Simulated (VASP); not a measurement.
# PtF2: band edges, masses and strain, part 3 of 3

Wanted: where the band edges of PtF2 lie, how heavy the carriers are and how strain moves the gap. The cell is generated by rule, not measured, and may not be a known phase.

VASP 6.6.1, plane waves and PAW; the level of theory is named at each step.

So far. Step 3 (Bands on a dense mesh): At 3.8 GPa the cell is away from the equilibrium volume of this level: left free, it would expand.

The structure was built from a prototype and need not be the compound's stable phase.

**5. Orbitals for bands with HSE06**

This step: PBE; plane waves and PAW (Pt, F); invented cell (VASP 6.6.1).

The hybrid starts from PBE orbitals, which saves many expensive cycles.

INCAR

```
SYSTEM = PtF2
PREC = Accurate
ENCUT = 520
EDIFF = 1E-05
NELM = 100
ISMEAR = 0
SIGMA = 0.02
LREAL = .FALSE.
ALGO = Normal
GGA = PE
NBANDS = 18
LASPH = .TRUE.
LORBIT = 11
LWAVE = .TRUE.
LCHARG = .FALSE.
KPAR = 4
```

POSCAR

```
PtF2
1.0
    2.9415618190      0.0000000000      0.0000000000
   -1.4707809090      2.5474672620      0.0000000000
    0.0000000000      0.0000000000      5.3017800000
Pt F
1 2
Direct
    0.0000000000      0.0000000000      0.0000000000
    0.3333333330      0.6666666670      0.2753036815
    0.6666666670      0.3333333330      0.7246963185
```

KPOINTS

```
Automatic mesh
0
Gamma
6 6 4
0 0 0
```

Potentials, in the order of the species: Pt and F (PBE family, release 64).

Started as:

```
$ mpirun -np 4 vasp_std
```

The program printed:

```text
[banner, memory and clock lines left out]
running    4 mpi-ranks, on    1 nodes
 distrk:  each k-point on    1 cores,    4 groups
 distr:  one band on    1 cores,    1 groups

 POSCAR found type information on POSCAR PtF
 POSCAR found :  2 types and       3 ions
 LDA part: xc-table for (Slater+PW92), standard interpolation
 POSCAR, INCAR and KPOINTS ok, starting setup
 FFT: planning ... GRIDC
 FFT: planning ... GRID_SOFT
 FFT: planning ... GRID
 WAVECAR not read
 entering main loop
       N       E                     dE             d eps       ncg     rms          rms(c)
DAV:   1     0.146256634639E+03    0.14626E+03   -0.13893E+04   896   0.128E+03
DAV:   2    -0.642712977623E+01   -0.15268E+03   -0.14899E+03  1002   0.299E+02
DAV:   3    -0.122059933026E+02   -0.57789E+01   -0.57058E+01   980   0.580E+01
DAV:   4    -0.122449197388E+02   -0.38926E-01   -0.38886E-01   988   0.512E+00
DAV:   5    -0.122452212795E+02   -0.30154E-03   -0.30153E-03   958   0.460E-01    0.168E+01
DAV:   6    -0.107843207522E+02    0.14609E+01   -0.11810E+01   948   0.335E+01    0.157E+01
DAV:   7    -0.102383552117E+02    0.54597E+00   -0.21483E+00   944   0.174E+01    0.920E+00
DAV:   8    -0.102372215633E+02    0.11336E-02   -0.40348E-01   954   0.603E+00    0.997E-01
DAV:   9    -0.102266891771E+02    0.10532E-01   -0.21971E-02   914   0.148E+00    0.447E-01
DAV:  10    -0.102234141475E+02    0.32750E-02   -0.97871E-03   952   0.922E-01    0.774E-02
DAV:  11    -0.102234015727E+02    0.12575E-04   -0.21527E-04   954   0.149E-01    0.311E-02
DAV:  12    -0.102234018205E+02   -0.24775E-06   -0.45691E-05   984   0.615E-02
   1 F= -.10223402E+02 E0= -.10222650E+02  d E =-.150319E-02
 writing wavefunctions
```

Wall time 9 s (4 MPI ranks of Intel Xeon Platinum 8259CL at 2.50GHz (Skylake/Cascade Lake), shared host); peak memory 0.62 GiB; 30 s of CPU time.

Parts of OUTCAR (step 5):

```text
   k-points           NKPTS =     24   k-points in BZ     NKDIM =     24   number of bands    NBANDS=     18

   NELECT =      24.0000    total number of electrons

 E-fermi :   3.5404

 k-point     1 :       0.0000    0.0000    0.0000
  band No.  band energies     occupation
    ...
      9       0.6929      2.00000
     10       1.2899      2.00000
     11       1.2899      2.00000
     12       3.2207      2.00000
     13       3.2207      2.00000
     14       3.8307      0.00000
     15      11.0531      0.00000
     16      14.2703      0.00000
     17      21.2868      0.00000
     18      22.6576      0.00000

  Total        3.0877396      3.0877396      1.3905386      0.0000000      0.0000000      0.0000000
  in kB      124.5211018    124.5211018     56.0770742      0.0000000      0.0000000      0.0000000
  external PRESSURE =     101.7064260 kB  Pullay stress =       0.0000000 kB

 POSITION                                       TOTAL-FORCE (eV/Angst)
 -----------------------------------------------------------------------------------
      0.00000      0.00000      0.00000         0.000000      0.000000      0.000000
     -0.00000      1.69831      1.45960        -0.000000      0.000000      0.347165
      1.47078      0.84916      3.84218         0.000000     -0.000000     -0.347165
 -----------------------------------------------------------------------------------
    total drift:                                0.000000     -0.000000     -0.000000

  FREE ENERGIE OF THE ION-ELECTRON SYSTEM (eV)
  ---------------------------------------------------
  free  energy   TOTEN  =       -10.2234018205 eV

  energy  without entropy=      -10.2218986287  energy(sigma->0) =      -10.22265022

[... 6 parts as in an earlier step ...]

[... 10 further parts left out ...]
```

The k-mesh is coarse for a metal.

This step gave:

```
SCF cycles              : 12
bands                   : 18
irreducible k-points    : 24
free energy (TOTEN)     : -10.22 eV
energy at zero smearing : -10.22 eV
Fermi energy            : 3.540 eV
pressure                : 10.17 GPa
```

Force by atom:

| atom | x (eV/Å) | y (eV/Å) | z (eV/Å) | size |
| --- | --- | --- | --- | --- |
| Pt1 | 0.000 | 0.000 | 0.000 | 0.000 |
| F2 | 0.000 | 0.000 | 0.347 | 0.347 |
| F3 | 0.000 | 0.000 | -0.347 | 0.347 |

The run ends at a pressure of 10.17 GPa, with forces up to 0.35 eV/Å.

**6. Bands with HSE06**

This step: HSE06; plane waves and PAW (Pt, F); invented cell (VASP 6.6.1).

A quarter of screened exact exchange corrects much of the semilocal gap error; its cost forces a coarser mesh.

INCAR

```
SYSTEM = PtF2
PREC = Accurate
ENCUT = 520
EDIFF = 1E-06
NELM = 100
ISMEAR = 0
SIGMA = 0.02
LREAL = .FALSE.
ALGO = Normal
LHFCALC = .TRUE.
AEXX = 0.25
GGA = PE
HFSCREEN = 0.2
LASPH = .TRUE.
NBANDS = 18
PRECFOCK = Fast
LORBIT = 11
LWAVE = .FALSE.
LCHARG = .FALSE.
KPAR = 4
ISIF = 2
```

POSCAR is that of step 5.

KPOINTS is that of step 5.

KPOINTS_OPT

```
Line mode
8
Line-mode
Reciprocal
  0.00000000   0.00000000   0.00000000 GAMMA
  0.50000000   0.00000000   0.00000000 M

  0.50000000   0.00000000   0.00000000 M
  0.33333333   0.33333333   0.00000000 K

  0.33333333   0.33333333   0.00000000 K
  0.00000000   0.00000000   0.00000000 GAMMA

  0.00000000   0.00000000   0.00000000 GAMMA
  0.00000000   0.00000000   0.50000000 A

  0.00000000   0.00000000   0.50000000 A
  0.50000000   0.00000000   0.50000000 L

  0.50000000   0.00000000   0.50000000 L
  0.33333333   0.33333333   0.50000000 H

  0.33333333   0.33333333   0.50000000 H
  0.00000000   0.00000000   0.50000000 A

  0.50000000   0.00000000   0.50000000 L
  0.50000000   0.00000000   0.00000000 M

  0.33333333   0.33333333   0.00000000 K
  0.33333333   0.33333333   0.50000000 H
```

The run starts from files that an earlier step left in the folder.

Started as:

```
$ mpirun -np 4 vasp_std
```

The program printed:

```text
[banner, memory and clock lines left out]
running    4 mpi-ranks, on    1 nodes
 distrk:  each k-point on    1 cores,    4 groups
 distr:  one band on    1 cores,    1 groups

 POSCAR found type information on POSCAR PtF
 POSCAR found :  2 types and       3 ions
 LDA part: xc-table for (Slater+PW92), standard interpolation
 found WAVECAR, reading the header
 POSCAR, INCAR and KPOINTS ok, starting setup
 FFT: planning ... GRIDC
 FFT: planning ... GRID_SOFT
 FFT: planning ... GRID
 reading WAVECAR
 the WAVECAR file was read successfully
 initial charge from wavefunction
 entering main loop
       N       E                     dE             d eps       ncg     rms          rms(c)
DAV:   1    -0.134581189095E+02   -0.13458E+02   -0.55468E-01   882   0.704E+00    0.106E+00
DAV:   2    -0.134581127698E+02    0.61398E-05   -0.86040E-02   916   0.312E+00    0.101E+00
DAV:   3    -0.134648097149E+02   -0.66969E-02   -0.13023E-02   952   0.936E-01    0.681E-01
DAV:   4    -0.134640537042E+02    0.75601E-03   -0.34067E-03   922   0.698E-01    0.302E-01
DAV:   5    -0.134637779219E+02    0.27578E-03   -0.55793E-04   924   0.219E-01    0.165E-01
DAV:   6    -0.134636469920E+02    0.13093E-03   -0.12275E-04   970   0.143E-01    0.101E-01
DAV:   7    -0.134636229287E+02    0.24063E-04   -0.42836E-05   952   0.628E-02    0.582E-02
DAV:   8    -0.134636139509E+02    0.89777E-05   -0.89787E-06   938   0.336E-02    0.317E-02
DAV:   9    -0.134636116775E+02    0.22734E-05   -0.15266E-06   530   0.150E-02    0.186E-02
DAV:  10    -0.134636111362E+02    0.54129E-06   -0.73668E-07   478   0.101E-02
   1 F= -.13463611E+02 E0= -.13463186E+02  d E =-.851112E-03
 Start KPOINTS_OPT (optional k-point list driver)
k-point batch [1-24\72]
       N       E                     dE             ncg
DAV:   1     0.136057271008E+04   -0.15934E+05      872
DAV:   2    -0.291802826207E+04   -0.42786E+04      948
DAV:   3    -0.313910575145E+04   -0.22108E+03      952
DAV:   4    -0.314237824444E+04   -0.32725E+01     1036
DAV:   5    -0.314240130803E+04   -0.23064E-01     1034
DAV:   6    -0.314240150984E+04   -0.20181E-03     1038
DAV:   7    -0.314240151275E+04   -0.29055E-05      838
DAV:   8    -0.314240151292E+04   -0.17614E-06      708
[...]
k-point batch [49-72\72]
       N       E                     dE             ncg
DAV:   1     0.128079697839E+04   -0.21348E+05      880
DAV:   2    -0.291415225985E+04   -0.41949E+04      950
DAV:   3    -0.312910581333E+04   -0.21495E+03     1002
DAV:   4    -0.313214891440E+04   -0.30431E+01     1018
DAV:   5    -0.313216852883E+04   -0.19614E-01     1072
DAV:   6    -0.313216870713E+04   -0.17829E-03     1072
DAV:   7    -0.313216870953E+04   -0.23997E-05      858
DAV:   8    -0.313216870970E+04   -0.17429E-06      686
```

Wall time 42 min (4 MPI ranks); peak memory 1.2 GiB; 2.5 h of CPU time.

From OUTCAR (step 6):

```text
   k-points           NKPTS =     24   k-points in BZ     NKDIM =    144   number of bands    NBANDS=     18

   NELECT =      24.0000    total number of electrons

  exchange ACFDT corr.  =         0.00000000  see jH, gK, PRB 81, 115126

 E-fermi :   3.1386

 k-point     1 :       0.0000    0.0000    0.0000
  band No.  band energies     occupation
    ...
      9      -0.8685      2.00000
     10      -0.3457      2.00000
     11      -0.3457      2.00000
     12       2.3248      2.00000
     13       2.3248      2.00000
     14       4.1888      0.00000
     15      11.6350      0.00000
     16      15.0205      0.00000
     17      22.0184      0.00000
     18      23.5506      0.00000

  Total        2.1747077      2.1747077     -0.6376206      0.0000000      0.0000000      0.0000000
  in kB       87.7007255     87.7007255    -25.7137034      0.0000000      0.0000000      0.0000000
  external PRESSURE =      49.8959159 kB  Pullay stress =       0.0000000 kB

 POSITION                                       TOTAL-FORCE (eV/Angst)
 -----------------------------------------------------------------------------------
      0.00000      0.00000      0.00000         0.000000      0.000000      0.000000
     -0.00000      1.69831      1.45960        -0.000000     -0.000000     -0.391972
      1.47078      0.84916      3.84218         0.000000      0.000000      0.391972
 -----------------------------------------------------------------------------------
    total drift:                                0.000000     -0.000000     -0.000004

  FREE ENERGIE OF THE ION-ELECTRON SYSTEM (eV)
  ---------------------------------------------------
  free  energy   TOTEN  =       -13.4636111362 eV

  energy  without entropy=      -13.4627600243  energy(sigma->0) =      -13.46318558

[... 7 parts as in an earlier step ...]

[... 9 further parts left out ...]
```

This step gave:

```yaml
scf_cycles: 10
free_energy_toten: -13.46 eV
energy_at_zero_smearing: -13.46 eV
fermi_energy: 3.139 eV
pressure: 4.990 GPa
```

Electronic bands along the path, in eV, zero at the Fermi level; # counts the bands kept:

| point | #6 | #7 | #8 | #9 | #10 | #11 | #12 | #13 |
| --- | --- | --- | --- | --- | --- | --- | --- | --- |
| Γ | -5.21 | -4.01 | -3.48 | -3.48 | -0.81 | -0.81 | 1.05 | 8.50 |
| 0.43 of the way | -5.63 | -4.13 | -3.10 | -2.83 | -0.52 | -0.42 | 2.52 | 10.60 |
| M | -5.75 | -4.73 | -1.61 | -1.47 | 0.22 | 0.35 | 6.24 | 7.58 |
| 0.43 of the way | -6.22 | -4.09 | -1.95 | -1.64 | 0.26 | 0.27 | 7.23 | 7.64 |
| K | -6.24 | -2.78 | -2.78 | -2.16 | 0.28 | 0.28 | 7.87 | 10.38 |
| 0.43 of the way | -5.88 | -3.55 | -3.49 | -1.77 | -0.22 | 0.01 | 4.02 | 12.51 |
| Γ | -5.21 | -4.01 | -3.48 | -3.48 | -0.81 | -0.81 | 1.05 | 8.50 |
| 0.43 of the way | -5.25 | -3.88 | -3.48 | -3.48 | -0.79 | -0.79 | 1.37 | 7.86 |
| A | -5.30 | -3.76 | -3.48 | -3.48 | -0.76 | -0.76 | 1.94 | 6.99 |
| 0.57 of the way | -5.65 | -4.34 | -2.55 | -2.42 | -0.52 | -0.21 | 3.53 | 10.07 |
| L | -5.58 | -4.83 | -1.62 | -1.47 | 0.18 | 0.27 | 6.26 | 7.44 |
| 0.43 of the way | -6.06 | -4.22 | -1.99 | -1.64 | 0.32 | 0.32 | 7.23 | 7.56 |
| H | -6.55 | -2.90 | -2.90 | -2.15 | 0.49 | 0.49 | 7.91 | 10.38 |
| 0.43 of the way | -6.02 | -3.61 | -3.48 | -1.73 | -0.24 | -0.08 | 4.12 | 10.78 |
| A | -5.30 | -3.76 | -3.48 | -3.48 | -0.76 | -0.76 | 1.94 | 6.99 |
| jump to L | -5.58 | -4.83 | -1.62 | -1.47 | 0.18 | 0.27 | 6.26 | 7.44 |
| 0.43 of the way | -5.64 | -4.78 | -1.62 | -1.46 | 0.20 | 0.30 | 6.25 | 7.50 |
| M | -5.75 | -4.73 | -1.61 | -1.47 | 0.22 | 0.35 | 6.24 | 7.58 |
| jump to K | -6.24 | -2.78 | -2.78 | -2.16 | 0.28 | 0.28 | 7.87 | 10.38 |
| 0.43 of the way | -6.34 | -2.83 | -2.83 | -2.15 | 0.36 | 0.36 | 7.88 | 10.38 |
| H | -6.55 | -2.90 | -2.90 | -2.15 | 0.49 | 0.49 | 7.91 | 10.38 |

Of the projections kept (Pt, F), the largest for each band there; the rest of the weight can lie on other orbitals:

| point | #6 | #7 | #8 | #9 | #10 | #11 | #12 | #13 |
| --- | --- | --- | --- | --- | --- | --- | --- | --- |
| Γ | F 0.99 | Pt 0.74 | Pt 0.91 | Pt 0.91 | Pt 0.76 | Pt 0.76 | Pt 0.71 | Pt 0.80 |
| M | F 0.96 | Pt 0.80 | Pt 0.96 | Pt 0.87 | Pt 0.68 | Pt 0.78 | Pt 0.75 | Pt 0.83 |
| K | F 0.92 | Pt 0.76 | Pt 0.76 | Pt 0.92 | Pt 0.75 | Pt 0.75 | Pt 0.81 | Pt 0.85 |
| Γ | F 0.99 | Pt 0.74 | Pt 0.91 | Pt 0.91 | Pt 0.76 | Pt 0.76 | Pt 0.71 | Pt 0.80 |
| A | F 0.99 | Pt 0.71 | Pt 0.91 | Pt 0.91 | Pt 0.75 | Pt 0.75 | Pt 0.61 | Pt 0.68 |
| L | F 0.96 | Pt 0.83 | Pt 0.96 | Pt 0.87 | Pt 0.68 | Pt 0.80 | Pt 0.78 | Pt 0.85 |

Force by atom:

| atom | x (eV/Å) | y (eV/Å) | z (eV/Å) | size |
| --- | --- | --- | --- | --- |
| Pt1 | 0.000 | 0.000 | 0.000 | 0.000 |
| F2 | 0.000 | 0.000 | -0.392 | 0.392 |
| F3 | 0.000 | 0.000 | 0.392 | 0.392 |

Of the bands kept, 2 cross the Fermi level on this path.

**7. Summary of results**

| Quantity | Value |
| --- | --- |
| gap, PBEsol | none |
| gap with spin-orbit coupling | none |
| gap, HSE06 without spin-orbit coupling | none |

In words: At this level the bands overlap or touch. Masses were not obtained, since there is no gap at this level. The strain response was not obtained, since there is no gap at this level.

[Lines on the potential files, build, host, timing and source positions are cut from VASP's logs without a mark.]

[Logs are printed without paths, hosts, clocks, repeated set-up lines and the standing remarks that a program may print on its own settings, such as how far it seeks lower states.]

[Hosts, paths, dates, database ids (printed as entryN), source tags and the programs' standing remarks are cut or masked in the printed files.]

[In band tables of VASP the shares of atoms and orbitals are scaled to a sum of 1 inside the atoms' spheres.]
